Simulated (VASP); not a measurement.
Finite-displacement phonons of Si (diamond) against the size of the supercell. Computed with PBE GGA, VASP's PBE PAW potentials (set 64) (plane waves; VASP).

Negative values stand for imaginary modes; in small cells they may come from force constants cut short.

| supercell | highest frequency on the path (cm⁻¹) | lowest frequency (cm⁻¹) |
|---|---|---|
| 1×1×1 | 504 | 0 |
| 2×2×2 | 504 | 0 |
| 3×3×3 | 504 | 0 |
| 4×4×4 | 503 | 0 |

Both extremes lie at Γ, which every supercell samples exactly, so their steadiness doesn't show that the rest of the dispersion is converged with cell size. The k-meshes were 6×6×6, 3×3×3, 2×2×2 and 2×2×2 in the four supercells: equally dense in the first three and denser in the last, which accounts for the small shift of the highest frequency there.

Runs of the series that failed, ran out of time, didn't relax or are held back are left out.

The compound is Si in the diamond structure.
